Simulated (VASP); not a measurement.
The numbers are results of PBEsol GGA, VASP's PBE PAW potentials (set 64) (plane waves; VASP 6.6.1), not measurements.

The input files of a VASP run:

File POSCAR:
```
ZrW2
1
    0.0000000000     3.7905470224     3.7905470224
    3.7905470224     0.0000000000     3.7905470224
    3.7905470224     3.7905470224     0.0000000000
Zr W
2 4
Direct
  0.7500000000   0.7500000000   0.7500000000
  0.5000000000   0.5000000000   0.5000000000
  0.1250000000   0.6250000000   0.1250000000
  0.1250000000   0.1250000000   0.1250000000
  0.6250000000   0.1250000000   0.1250000000
  0.1250000000   0.1250000000   0.6250000000
```

KPOINTS:
```
Automatic
0
gamma
 8 8 8
```

**INCAR**
```
SYSTEM = ZrW2
PREC = Accurate; ENCUT = 400; LREAL = .FALSE.
LASPH = .TRUE.
EDIFF = 1E-7; NELM = 100; ALGO = Normal
LMAXMIX = 6
ISMEAR = -5
GGA = PS
ISIF = 2
LWAVE = .FALSE.; LCHARG = .TRUE.; LORBIT = 11
NEDOS = 601
LEFG = .TRUE.
```

POTCAR, in this order: Zr_sv W_sv (PBE.64 set). Program: vasp_std.

What VASP printed:

File OSZICAR:
```
       N       E                     dE             d eps       ncg     rms          rms(c)
DAV:   1     0.958359795021E+03    0.95836E+03   -0.39951E+04  2808   0.157E+03
DAV:   2    -0.695722242849E+01   -0.96532E+03   -0.93746E+03  2920   0.540E+02
DAV:   3    -0.745314204730E+02   -0.67574E+02   -0.64670E+02  4080   0.129E+02
DAV:   4    -0.777723050498E+02   -0.32409E+01   -0.32162E+01  4016   0.214E+01
DAV:   5    -0.779049926389E+02   -0.13269E+00   -0.13275E+00  3888   0.359E+00    0.451E+01
DAV:   6    -0.749758017899E+02    0.29292E+01   -0.38729E+00  3296   0.120E+01    0.186E+01
DAV:   7    -0.742086295889E+02    0.76717E+00   -0.26167E+00  3488   0.902E+00    0.175E+00
DAV:   8    -0.742036922109E+02    0.49374E-02   -0.15082E-01  3672   0.169E+00    0.110E+00
DAV:   9    -0.741989143549E+02    0.47779E-02   -0.53018E-02  3680   0.103E+00    0.300E-01
DAV:  10    -0.741962773346E+02    0.26370E-02   -0.88175E-03  3648   0.330E-01    0.127E-01
DAV:  11    -0.741962448702E+02    0.32464E-04   -0.34040E-04  3584   0.748E-02    0.290E-02
DAV:  12    -0.741962390955E+02    0.57746E-05   -0.44970E-05  3848   0.261E-02    0.819E-03
DAV:  13    -0.741962473003E+02   -0.82048E-05   -0.39361E-06  3936   0.969E-03    0.173E-03
DAV:  14    -0.741962459620E+02    0.13383E-05   -0.84351E-08  2088   0.169E-03    0.113E-03
DAV:  15    -0.741962456387E+02    0.32327E-06   -0.33127E-08  1904   0.116E-03    0.452E-04
DAV:  16    -0.741962459505E+02   -0.31182E-06   -0.91662E-09  1824   0.523E-04    0.122E-04
DAV:  17    -0.741962460867E+02   -0.13619E-06   -0.46505E-09  1800   0.331E-04    0.105E-04
DAV:  18    -0.741962461406E+02   -0.53857E-07   -0.23213E-09  1824   0.209E-04
   1 F= -.74196246E+02 E0= -.74196246E+02  d E =0.000000E+00
```

OUTCAR:
```
------------------------ aborting loop because EDIFF is reached ----------------------------------------
  FORCE on cell =-STRESS in cart. coord.  units (eV):
  Direction    XX          YY          ZZ          XY          YZ          ZX
  --------------------------------------------------------------------------------------
  Total        0.1549756      0.1549756      0.1549756      0.0000000      0.0000000      0.0000000
  in kB        2.2794930      2.2794930      2.2794930      0.0000000      0.0000000      0.0000000
  external PRESSURE =       2.2794930 kB  Pullay stress =       0.0000000 kB
  volume of cell :      108.93
      direct lattice vectors                 reciprocal lattice vectors
     0.000000000  3.790547022  3.790547022    -0.131907083  0.131907083  0.131907083
     3.790547022  0.000000000  3.790547022     0.131907083 -0.131907083  0.131907083
     3.790547022  3.790547022  0.000000000     0.131907083  0.131907083 -0.131907083
  FREE ENERGIE OF THE ION-ELECTRON SYSTEM (eV)
  ---------------------------------------------------
  free  energy   TOTEN  =       -74.1962461406 eV

  energy  without entropy=      -74.1962461406  energy(sigma->0) =      -74.19624614

 total charge

# of ion       s       p       d       tot
------------------------------------------
    1        2.197   6.007   1.527   9.732
    2        2.197   6.007   1.527   9.732
    3        2.451   6.313   3.386  12.150
    4        2.451   6.313   3.386  12.150
    5        2.451   6.313   3.386  12.150
    6        2.451   6.313   3.386  12.150
--------------------------------------------------
tot         14.198  37.266  16.599  68.063

 Electric field gradients after diagonalization (V/A^2)
 (convention: |V_zz| > |V_xx| > |V_yy|)
----------------------------------------------------------------------
 ion       V_xx      V_yy      V_zz     asymmetry (V_yy - V_xx)/ V_zz
----------------------------------------------------------------------
   1      -0.000    -0.000     0.000       0.000
   2      -0.000    -0.000     0.000       0.000
   3      56.330    56.327  -112.656       0.000
   4      56.329    56.329  -112.657       0.000
   5      56.330    56.327  -112.656       0.000
   6      56.330    56.327  -112.656       0.000
```
(Selected blocks of OUTCAR.)

### OUTCAR
```
 val. band max:        9.8266141883   @ k =   0.1250   0.0000   0.0000

 cond. band min:       9.6378294168   @ k =  -0.2500   0.5000   0.2500


 Fermi energy:         9.8160364170

 k-point     1 :       0.0000    0.0000    0.0000
  band No.  band energies     occupation
      1     -63.6733      2.00000
      2     -63.5167      2.00000
      3     -63.5167      2.00000
      4     -63.5167      2.00000
      5     -38.4020      2.00000
      6     -38.3308      2.00000
      7     -28.9929      2.00000
      8     -28.2407      2.00000
      9     -28.2407      2.00000
     10     -28.2407      2.00000
     11     -28.0066      2.00000
     12     -28.0066      2.00000
     13     -27.4144      2.00000
     14     -27.4144      2.00000
     15     -27.4144      2.00000
     16     -27.2164      2.00000
     17     -27.2164      2.00000
     18     -27.2164      2.00000
     19     -16.5601      2.00000
     20     -16.5601      2.00000
     21     -16.5601      2.00000
     22     -16.3261      2.00000
     23     -16.3261      2.00000
     24     -16.3261      2.00000
     25       1.8064      2.00000
     26       4.3258      2.00000
     27       5.3816      2.00000
     28       5.3816      2.00000
     29       5.3816      2.00000
     30       6.9783      2.00000
     31       6.9783      2.00000
     32       6.9783      2.00000
     33       7.3838      2.00000
     34       7.3838      2.00000
     35       9.1521      2.00000
     36       9.1521      2.00000
     37       9.9758      0.92447
     38       9.9758     -0.65884
     39       9.9758     -0.65884
     40      10.9490      0.00000
     41      10.9490      0.00000
     42      10.9490      0.00000
     43      11.5786      0.00000
     44      11.5786      0.00000
     45      12.3265      0.00000
     46      12.3265      0.00000
     47      12.3265      0.00000
     48      12.6294      0.00000

 k-point     2 :       0.1250    0.0000    0.0000
  band No.  band energies     occupation
...
```

For a metal the tetrahedron method with Blöchl corrections gives inexact stress and forces. Unless said otherwise, spin-orbit coupling is left out, though it shifts the bands of the heavy elements here.

The structure comes from a computed database's ZrW2 entry (Fd-3m); how it stands against other phases isn't given here. It was relaxed first.
